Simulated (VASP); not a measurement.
Here is the system:

```
CELL_PARAMETERS angstrom
      3.20002     0.00000     0.00000
     -1.60001     2.77130     0.00000
      0.00000     0.00000    16.41324
ATOMIC_POSITIONS crystal
  Mo 0.33333 0.66667 0.10906
  Mo 0.66667 0.33333 0.49280
  Se 0.33333 0.66667 0.59582
  Se 0.33333 0.66667 0.38966
  S  0.66667 0.33333 0.01534
  S  0.66667 0.33333 0.20292
```

Method: PBEsol GGA, VASP's PBE PAW potentials (set 64) (plane waves; VASP). Settings: 400 eV cut-off, 9×9×2 Γ-centred mesh, tetrahedra with Blöchl corrections, potentials Mo_sv Se S.

The cell holds a MoS₂ layer on a MoSe₂ layer. Its vacuum is narrow, as c shrank from 22.18 to 16.41 Å on relaxation, so the bilayer isn't fully isolated from its images. The cores are frozen, which limits the accuracy of field gradients.

Question: Give the principal components of the electric field gradient (V/Å²) and the asymmetry η at each nucleus.

Answer: 
```tsv
atom	Vxx	Vyy	Vzz	η
Mo1	42.8	42.8	-85.6	0.00
Mo2	29.2	29.2	-58.3	0.00
Se3	50.3	50.3	-100.6	0.00
Se4	44.3	44.3	-88.5	0.00
S5	30.5	30.5	-61.1	0.00
S6	27.2	27.2	-54.4	0.00
```

The cell is a bilayer with a narrow vacuum, built from a database entry that may be metastable or hypothetical.
